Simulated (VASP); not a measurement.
VASP runs on TiIn (space group P4/mmm) share one base input (PBEsol GGA, plane waves, VASP's PBE PAW potentials (set 64)) and change the settings named in each case.

### INCAR
```
SIGMA = 0.1   # width (eV)
ISIF = 2
LMAXMIX = 4   # l cut-off of mixed one-centre charges
EDIFF = 1E-6   # SCF stop (eV)
NELM = 100   # most electronic steps
LWAVE = .FALSE.
ISMEAR = -1
GGA = PS
ENCUT = 300
LASPH = .TRUE.   # aspherical one-centre terms
PREC = Accurate
LCHARG = .FALSE.
ALGO = Normal   # blocked Davidson
LREAL = .FALSE.
SYSTEM = TiIn
```

POSCAR:
```
TiIn
2.9635110
  1.0000000000   0.0000000000   0.0000000000
  0.0000000000   1.0000000000   0.0000000000
  0.0000000000   0.0000000000   1.4305005110
Ti In
1 1
direct
  0.5000000000   0.5000000000   0.5000000000
  0.0000000000   0.0000000000   0.0000000000
```

File KPOINTS:
```
kpoints
0
Gamma
15 15 10
0 0 0
```

POTCAR, in this order: Ti_sv In_d (PBE.64 set). Program: vasp_std.

```json
[
 {"change": "base run", "E(σ→0) (eV/atom)": "-5.8832", "pressure (GPa)": "-1.59", "−TS (eV)": "-0.0542"},
 {"change": "GGA removed, POTCAR Ti_sv In_d (LDA.64 set)", "E(σ→0) (eV/atom)": "-6.1286", "pressure (GPa)": "-5.10", "−TS (eV)": "-0.0551"},
 {"change": "GGA_COMPAT = .FALSE., LNONCOLLINEAR = .TRUE., LSORBIT = .TRUE., MAGMOM = 0.0 0.0 0.0 0.0 0.0 0.0, program vasp_ncl", "E(σ→0) (eV/atom)": "-5.9062", "pressure (GPa)": "-1.61", "−TS (eV)": "-0.0543"},
 {"change": "KPOINTS 1×1×1 Γ-centred mesh", "E(σ→0) (eV/atom)": "…", "pressure (GPa)": "…", "−TS (eV)": "…"}
]
```

Q: Some entries are withheld; supply them.

A: 
- KPOINTS 1×1×1 Γ-centred mesh, E(σ→0) (eV/atom): -7.6465
- KPOINTS 1×1×1 Γ-centred mesh, pressure (GPa): -7.59
- KPOINTS 1×1×1 Γ-centred mesh, −TS (eV): -0.1621

A single k-point is far too few for a metal: the shifts of the Γ-only run from the base run are sampling errors, not properties of TiIn. Energies of different potentials or functionals have different zeros. At this cut-off the stress carries a Pulay error, which pulls relaxed volumes low.

The structure comes from a computed database's TiIn entry (P4/mmm); how it stands against other phases isn't given here. The cell was not relaxed at this level, and it may have been scaled. The electron count is odd and the run is not spin-polarised, which forces a metal.
